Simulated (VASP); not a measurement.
OSZICAR of a VASP run on SiSe2 (space group Ibam):

**OSZICAR**
```
       N       E                     dE             d eps       ncg     rms          rms(c)
DAV:   1     0.131500902618E+03    0.13150E+03   -0.91312E+03  1840   0.833E+02
DAV:   2    -0.171288159963E+02   -0.14863E+03   -0.14333E+03  2572   0.176E+02
DAV:   3    -0.277805148198E+02   -0.10652E+02   -0.10573E+02  2196   0.540E+01
DAV:   4    -0.280016330887E+02   -0.22112E+00   -0.22033E+00  2388   0.841E+00
DAV:   5    -0.280066110205E+02   -0.49779E-02   -0.49753E-02  2196   0.124E+00    0.962E+00
DAV:   6    -0.276246117512E+02    0.38200E+00   -0.49119E-01  2188   0.323E+00    0.560E+00
DAV:   7    -0.275324322326E+02    0.92180E-01   -0.46938E-01  2036   0.326E+00    0.889E-01
DAV:   8    -0.275337876233E+02   -0.13554E-02   -0.35974E-02  2192   0.103E+00    0.351E-01
DAV:   9    -0.275343937737E+02   -0.60615E-03   -0.16413E-03  2252   0.247E-01    0.145E-01
DAV:  10    -0.275345079442E+02   -0.11417E-03   -0.24835E-04  2212   0.859E-02    0.584E-02
DAV:  11    -0.275345783925E+02   -0.70448E-04   -0.93334E-05  2064   0.605E-02    0.190E-02
DAV:  12    -0.275345838256E+02   -0.54330E-05   -0.97591E-06  2264   0.173E-02    0.115E-02
DAV:  13    -0.275345839943E+02   -0.16876E-06   -0.16342E-06  1368   0.720E-03
   1 F= -.27534584E+02 E0= -.27534584E+02  d E =-.345484E-19
```

Q: Which electronic solver shows in the log?

A: It is blocked Davidson (ALGO = Normal, or the opening steps of other solvers). The INCAR had ALGO = Normal.

Q: Can the final energy be trusted as converged?

A: The calculation finished and met its thresholds. It stopped with EDIFF = 1E-6, NELM = 100 (PBE GGA, plane waves, VASP's PBE PAW potentials (set 64)).

The structure comes from a computed database's SiSe2 entry; how it stands against other phases isn't given here. The cell was not relaxed at this level. The run is one of a series of settings (KPOINTS 6×6×6 Γ-centred mesh against the base run), some of them coarse on purpose.
